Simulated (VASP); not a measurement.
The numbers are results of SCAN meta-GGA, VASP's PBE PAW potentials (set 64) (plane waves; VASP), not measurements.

VASP ran on this input.

File POSCAR:
```
HgSe
1.0
  0.0000000000   3.0757046171   3.0757046171
  3.0757046171   0.0000000000   3.0757046171
  3.0757046171   3.0757046171   0.0000000000
Hg Se
1 1
Direct
  0.0000000000   0.0000000000   0.0000000000
  0.2500000000   0.2500000000   0.2500000000
```

File KPOINTS:
```
Automatic mesh
0
Gamma
12 12 12
0 0 0
```

### KPOINTS_OPT
```
k-points along high-symmetry lines
10
Line-mode
Reciprocal
  0.000000   0.000000   0.000000 ! GAMMA
 -0.500000  -0.500000   0.000000 ! X

 -0.500000  -0.500000   0.000000 ! X
 -0.375000  -0.375000   0.250000 ! U

 -0.375000  -0.000000   0.375000 ! K
  0.000000   0.000000   0.000000 ! GAMMA

  0.000000   0.000000   0.000000 ! GAMMA
  0.000000   0.000000   0.500000 ! L

  0.000000   0.000000   0.500000 ! L
 -0.500000  -0.250000   0.250000 ! W

 -0.500000  -0.250000   0.250000 ! W
 -0.500000  -0.500000   0.000000 ! X
```

INCAR:
```
SYSTEM = HgSe
PREC = Accurate
ENCUT = 520
EDIFF = 1E-7
NELM = 100
ALGO = Normal
LREAL = .FALSE.
LASPH = .TRUE.
ISMEAR = -5
METAGGA = SCAN
LMIXTAU = .TRUE.
LMAXMIX = 6
LWAVE = .FALSE.
LCHARG = .FALSE.
LORBIT = 11
NEDOS = 601
ISIF = 2
```

POTCAR, in this order: Hg Se (PBE.64 set). Program: vasp_std.

Task: What will the output report for the number of irreducible k-points (NKPTS), largest plane-wave count, number of space-group operations, FFT grid (NGX, NGY, NGZ)?

Result: 
| Item | Result |
|---|---|
| number of irreducible k-points (NKPTS) | 72 |
| largest plane-wave count | 1592 |
| number of space-group operations | 24 |
| FFT grid (NGX, NGY, NGZ) | 32 × 32 × 32 |

The compound is HgSe in the zinc blende structure. It was relaxed first.
